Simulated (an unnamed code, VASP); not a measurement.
# GaSi2P in two plane-wave programs, part 2 of 2

One calculation is typed for both programs; each brings its own data sets. How far apart do they land? The cell is taken from a series of runs on this material, whose earlier steps may have relaxed, scaled, displaced or heated it; both programs get it as it stands.

VASP 6.6.1 and the unnamed code.

So far: The structure; the unnamed code: single point, PBEsol, spin-orbit coupling.

### 3. VASP: single point, PBEsol, spin-orbit coupling

Level of this step: PBEsol, spin-orbit coupling; plane waves and PAW (Ga_d, P, Si) (VASP).

The same cell, functional, mesh and smearing now go to VASP, with its own data sets.

Lines of VASP's logs that name or quote its potential files are left out.

INCAR reads:

```
SYSTEM = GaSi2P
PREC = Accurate
ENCUT = 500
EDIFF = 1E-06
NELM = 200
ISMEAR = -1
SIGMA = 0.02
LREAL = .FALSE.
ALGO = Normal
GGA = PS
LNONCOLLINEAR = .TRUE.
MAGMOM = 0 0 0 0 0 0 0 0 0 0 0 0 0 0 0 0 0 0 0 0 0 0 0 0 0 0 0 0 0 0 0 0 0 0 0 0
NBANDS = 102
GGA_COMPAT = .FALSE.
LASPH = .TRUE.
LSORBIT = .TRUE.
LORBIT = 11
LWAVE = .FALSE.
LCHARG = .FALSE.
ISIF = 2
EFERMI = MIDGAP
KPAR = 2
```

POSCAR reads:

```
GaSi2P
1.0
    3.8434041560      0.0000000000      0.0000000000
    0.0000000000      5.4290093868     -0.0000564569
    0.0000000000     -0.0001197637     11.5507987848
Ga P Si
3 3 6
Direct
    0.0000000000      0.0084371012      0.0803806764
    0.5000000000      0.5239220141      0.2507303519
    0.0000000000      0.0084593226      0.4210271962
    0.5000000000      0.2643226924      0.0840269086
    0.0000000000      0.7735290135      0.2507058409
    0.5000000000      0.2643207500      0.4174257300
    0.5000000000      0.4884272085      0.5851695215
    0.0000000000      0.7368720631      0.5835029202
    0.0000000000      0.9780775223      0.7507067365
    0.5000000000      0.2283423147      0.7507281947
    0.5000000000      0.4884205659      0.9162917447
    0.0000000000      0.7368694318      0.9179016077
```

KPOINTS reads:

```
Automatic mesh
0
Gamma
6 4 2
0 0 0
```

The projector-augmented-wave data sets are Ga_d, P and Si (PBE family, release 64).

The run is started by

```bash
$ mpirun -np 2 vasp_ncl
```

Numbers of over 12 decimals in the logs are rounded to 6 here.

The program printed:

```text
[banner, memory and clock lines left out]
running    2 mpi-ranks, on    1 nodes
 distrk:  each k-point on    1 cores,    2 groups
 distr:  one band on    1 cores,    1 groups

 POSCAR found type information on POSCAR GaP Si
 POSCAR found :  3 types and      12 ions
|                                                                             |
|               ----> ADVICE to this user running VASP <----                  |
|                                                                             |
|     You enforced a specific xc type in the INCAR file but a different       |
|     [... a line on the potential file left out ...]
|     I HOPE YOU KNOW WHAT YOU ARE DOING!                                     |
|                                                                             |

 LDA part: xc-table for (Slater+PW92), standard interpolation
 POSCAR, INCAR and KPOINTS ok, starting setup
 FFT: planning ... GRIDC
 FFT: planning ... GRID_SOFT
 FFT: planning ... GRID
 WAVECAR not read
 entering main loop
       N       E                     dE             d eps       ncg     rms          rms(c)
DAV:   1     0.701714324475E+03    0.70171E+03   -0.29980E+04  6868   0.178E+03
DAV:   2     0.749823707437E+02   -0.62673E+03   -0.59402E+03  7200   0.511E+02
DAV:   3    -0.528610761651E+02   -0.12784E+03   -0.11812E+03  7864   0.172E+02
DAV:   4    -0.648853834409E+02   -0.12024E+02   -0.11813E+02  8618   0.507E+01
DAV:   5    -0.654244468351E+02   -0.53906E+00   -0.53638E+00  9776   0.114E+01    0.113E+01
DAV:   6    -0.642617678594E+02    0.11627E+01   -0.15006E+00 10218   0.132E+01    0.677E+00
DAV:   7    -0.639465237665E+02    0.31524E+00   -0.13885E+00  8048   0.566E+00    0.115E+00
DAV:   8    -0.639408268721E+02    0.56969E-02   -0.27464E-01  8396   0.522E+00    0.575E-01
DAV:   9    -0.639425339792E+02   -0.17071E-02   -0.26979E-02  8624   0.110E+00    0.304E-01
DAV:  10    -0.639426210607E+02   -0.87082E-04   -0.44749E-03 10328   0.625E-01    0.129E-01
DAV:  11    -0.639426858093E+02   -0.64749E-04   -0.17082E-03  8664   0.413E-01    0.578E-02
DAV:  12    -0.639427511514E+02   -0.65342E-04   -0.24549E-04  8684   0.111E-01    0.326E-02
DAV:  13    -0.639427554452E+02   -0.42938E-05   -0.33636E-05  9072   0.817E-02    0.142E-02
DAV:  14    -0.639427593565E+02   -0.39114E-05   -0.13506E-05  7268   0.563E-02    0.497E-03
DAV:  15    -0.639427596270E+02   -0.27043E-06   -0.35309E-06  7424   0.113E-02
   1 F= -.63942760E+02 E0= -.63942760E+02  d E =-.797773E-09  mag=     0.0000    -0.0000    -0.0000
```

Parts of OUTCAR (step 3):

```text
ion  position               nearest neighbor table
   1  0.000  0.008  0.080-   5 2.34   4 2.37   4 2.37  12 2.39
   2  0.500  0.524  0.251-   5 2.35   5 2.35   6 2.39   4 2.39
   3  0.000  0.008  0.421-   5 2.34   6 2.37   6 2.37   8 2.39
   4  0.500  0.264  0.084-  11 2.29   1 2.37   1 2.37   2 2.39
   5  0.000  0.774  0.251-   3 2.34   1 2.34   2 2.35   2 2.35
   6  0.500  0.264  0.417-   7 2.29   3 2.37   3 2.37   2 2.39
   7  0.500  0.488  0.585-   6 2.29   8 2.35   8 2.35  10 2.38
   8  0.000  0.737  0.584-   9 2.33   7 2.35   7 2.35   3 2.39
   9  0.000  0.978  0.751-  12 2.33   8 2.33  10 2.35  10 2.35
  10  0.500  0.228  0.751-   9 2.35   9 2.35  11 2.38   7 2.38
  11  0.500  0.488  0.916-   4 2.29  12 2.35  12 2.35  10 2.38
  12  0.000  0.737  0.918-   9 2.33  11 2.35  11 2.35   1 2.39

  LATTYP: Found a simple monoclinic cell.
 ALAT       =     5.4290093871
 B/A-ratio  =     0.7079383884
 C/A-ratio  =     2.1276070756
 COS(beta)  =    -0.0000207676

 Subroutine GETGRP returns: Found  2 space group operations
 (whereof  2 operations were pure point group operations)

The static configuration has the point symmetry C_1h.

 Found     32 irreducible k-points:

   k-points           NKPTS =     32   k-points in BZ     NKDIM =     32   number of bands    NBANDS=    102

   dimension x,y,z NGX =    28 NGY =   40 NGZ =   84
   dimension x,y,z NGXF=    56 NGYF=   80 NGZF=  168

   ENCUT  =  500.0 eV  36.75 Ry    6.06 a.u.   7.01  9.90 21.06*2*pi/ulx,y,z

   NELECT =      78.0000    total number of electrons

 k-points in reciprocal lattice and weights: Automatic mesh
   0.00000000  0.00000000  0.00000000       0.021
   0.16666667  0.00000000  0.00000000       0.042
   0.33333333  0.00000000  0.00000000       0.042
   0.50000000  0.00000000  0.00000000       0.021
   0.00000000  0.25000000  0.00000000       0.021
   0.00000000 -0.25000000  0.00000000       0.021
   0.16666667  0.25000000  0.00000000       0.042
  -0.16666667 -0.25000000  0.00000000       0.042
   0.33333333  0.25000000  0.00000000       0.042
[...]
0.33333333  0.50000000  0.50000000       0.042
   0.50000000  0.50000000  0.50000000       0.021

 average (electrostatic) potential at core
       1 -64.5461       2 -64.7969       3 -64.5463       4 -83.1041       5 -82.8806
       6 -83.1043       7 -83.7489       8 -83.2642       9 -83.4036      10 -83.5084
      11 -83.7489      12 -83.2642

 E-fermi :   5.6961

 k-point     1 :       0.0000    0.0000    0.0000
  band No.  band energies     occupation
    ...
     74       5.2533      1.00000
     75       5.3171      1.00000
     76       5.3171      1.00000
     77       5.3391      1.00000
     78       5.3391      1.00000
     79       6.0701      0.00000
     80       6.0701      0.00000
     81       6.2569      0.00000
     82       6.2569      0.00000
     83       7.0526      0.00000
    ...

 k-point     2 :       0.1667    0.0000    0.0000
  band No.  band energies     occupation
    ...
     74       3.7364      1.00000
     75       4.5111      1.00000
     76       4.5223      1.00000
     77       5.2366      1.00000
     78       5.2370      1.00000
     79       6.3423      0.00000
     80       6.3430      0.00000
     81       7.2738      0.00000
     82       7.2771      0.00000
     83       7.3519      0.00000
    ...

 k-point     3 :       0.3333    0.0000    0.0000
  band No.  band energies     occupation
    ...
     74       3.0759      1.00000
     75       3.1073      1.00000
     76       3.1075      1.00000
     77       4.8983      1.00000
     78       4.9001      1.00000
     79       6.2656      0.00000
     80       6.2659      0.00000
     81       6.2678      0.00000
     82       6.2687      0.00000
     83       6.8988      0.00000
    ...

  Total        0.0172007     -0.0151403     -0.0384550      0.0000000      0.0015613      0.0000000
  in kB        0.1143428     -0.1006460     -0.2556319      0.0000000      0.0103790      0.0000000
  external PRESSURE =      -0.0806450 kB  Pullay stress =       0.0000000 kB

  energy-cutoff  :      500.00
  volume of cell :      241.02
      direct lattice vectors                 reciprocal lattice vectors
     3.843404156  0.000000000  0.000000000     0.260186012  0.000000000  0.000000000
     0.000000000  5.429009387 -0.000056457     0.000000000  0.184195666  0.000001910
     0.000000000 -0.000119764 11.550798785     0.000000000  0.000000900  0.086574099

 POSITION                                       TOTAL-FORCE (eV/Angst)
 -----------------------------------------------------------------------------------
      0.00000      0.04580      0.92846         0.000000     -0.008241     -0.002263
      1.92170      2.84435      2.89611         0.000000      0.004447     -0.000470
      0.00000      0.04588      4.86320         0.000000     -0.009084      0.002596
      1.92170      1.43500      0.97056         0.000000     -0.004922      0.008186
      0.00000      4.19947      2.89581         0.000000      0.007799      0.000417
      1.92170      1.43495      4.82159         0.000000     -0.004030     -0.008228
      1.92170      2.65161      6.75915         0.000000     -0.001902     -0.008819
      0.00000      4.00042      6.73988         0.000000      0.006869     -0.010941
      0.00000      5.30990      8.67121         0.000000      0.002026     -0.000088
      1.92170      1.23958      8.67150         0.000000      0.002340     -0.000087
      1.92170      2.65153     10.58387         0.000000     -0.001668      0.007800
      0.00000      4.00036     10.60246         0.000000      0.006366      0.011896
 -----------------------------------------------------------------------------------
    total drift:                                0.000000      0.002207     -0.000393

  FREE ENERGIE OF THE ION-ELECTRON SYSTEM (eV)
  ---------------------------------------------------
  free  energy   TOTEN  =       -63.9427596270 eV

  energy  without entropy=      -63.9427596262  energy(sigma->0) =      -63.94275963

 Spin-Orbit-Coupling matrix elements
 Ion:    1  E_soc:     -0.0121347
 Ion:    2  E_soc:     -0.0117483
 Ion:    3  E_soc:     -0.0121353
 Ion:    4  E_soc:     -0.0008570
 Ion:    5  E_soc:     -0.0008896
 Ion:    6  E_soc:     -0.0008570
 Ion:    7  E_soc:     -0.0003224
 Ion:    8  E_soc:     -0.0003307
 Ion:    9  E_soc:     -0.0003250
 Ion:   10  E_soc:     -0.0003251
 Ion:   11  E_soc:     -0.0003224
 Ion:   12  E_soc:     -0.0003307

 total charge
# of ion       s       p       d       tot
------------------------------------------
    1        0.882   0.880   9.999  11.760
    2        0.867   0.840  10.009  11.716
    3        0.882   0.880   9.999  11.760
    4        1.018   1.501   0.000   2.520
    5        1.018   1.515   0.000   2.533
    6        1.018   1.501   0.000   2.520
    7        0.750   0.911   0.000   1.661
    8        0.755   0.951   0.000   1.706
    9        0.751   0.944   0.000   1.695
   10        0.752   0.931   0.000   1.683
   11        0.750   0.911   0.000   1.661
   12        0.755   0.951   0.000   1.706
--------------------------------------------------
tot         10.197  12.716  30.007  52.921

 magnetization (x)
# of ion       s       p       d       tot
------------------------------------------
    1        0.000   0.000  -0.000   0.000
    2       -0.000  -0.000   0.000  -0.000
    3        0.000   0.000   0.000   0.000
    4       -0.000  -0.000   0.000  -0.000
    5        0.000   0.000   0.000   0.000
    6        0.000  -0.000   0.000  -0.000
    7        0.000   0.000   0.000   0.000
    8        0.000  -0.000   0.000   0.000
    9        0.000   0.000   0.000   0.000
   10       -0.000  -0.000   0.000  -0.000
   11       -0.000   0.000   0.000   0.000
   12        0.000   0.000   0.000   0.000
--------------------------------------------------
tot          0.000   0.000   0.000   0.000

 magnetization (y)
# of ion       s       p       d       tot
------------------------------------------
    1        0.000   0.000   0.000   0.000
    2        0.000   0.000   0.000   0.000
    3        0.000   0.000   0.000   0.000
    4        0.000   0.000   0.000   0.000
    5        0.000   0.000   0.000   0.000
    6        0.000   0.000   0.000   0.000
    7        0.000   0.000   0.000   0.000
    8        0.000   0.000   0.000   0.000
    9        0.000   0.000   0.000   0.000
   10        0.000   0.000   0.000   0.000
   11        0.000   0.000   0.000   0.000
   12        0.000   0.000   0.000   0.000
--------------------------------------------------
tot          0.000   0.000   0.000   0.000

 magnetization (z)
# of ion       s       p       d       tot
------------------------------------------
    1        0.000   0.000   0.000   0.000
    2        0.000   0.000   0.000   0.000
    3        0.000   0.000   0.000   0.000
    4        0.000   0.000   0.000   0.000
    5        0.000   0.000   0.000   0.000
    6        0.000   0.000   0.000   0.000
    7        0.000   0.000   0.000   0.000
    8        0.000   0.000   0.000   0.000
    9        0.000   0.000   0.000   0.000
   10        0.000   0.000   0.000   0.000
   11        0.000   0.000   0.000   0.000
   12        0.000   0.000   0.000   0.000
--------------------------------------------------
tot          0.000   0.000   0.000   0.000

[... 3 further parts left out ...]
```

The run ends at a pressure of -0.01 GPa, with forces up to 0.013 eV/Å.

### 4. Comparison

Known differences besides the potentials themselves: spin-orbit coupling enters by fully relativistic files in the unnamed code and inside the spheres in VASP; the cutoff is 420 eV in the unnamed code and 500 eV in VASP; the unnamed code makes its cores anew for this functional, VASP keeps those of its PBE data sets. Total energies have different zeros and are not compared.

Compared:

```
              quantity  unnamed  VASP  difference
        pressure (GPa)   -0.01  -0.01        0.00
gap on the k mesh (eV)   0.734  0.731      +0.003
```

The largest component of a force difference here is 10 meV/Å. A gap on the mesh is an upper bound, since the band edges may lie between its points.

### 5. Outcome

```yaml
difference_in_gap_on_the_k_mesh_single_point_pbesol_spin_orbit_coupling: 0.0027 eV
```

The difference in gap on the k mesh is 0.0027 eV (single point, PBEsol, spin-orbit coupling), within the 0.08 eV picked in this series as the mark of a large difference. How closely two codes agree says nothing of how well the functional describes the real material.

[Lines on the potential files, build, host, timing and source positions are cut from VASP's logs without a mark.]

[Logs are printed without paths, hosts, clocks, repeated set-up lines and the standing remarks that a program may print on its own settings, such as how far it seeks lower states.]

[Hosts, paths, dates, database ids (printed as entryN), source tags and the programs' standing remarks are cut or masked in the printed files.]

[VASP runs that did not converge can be left out without a line of their own.]
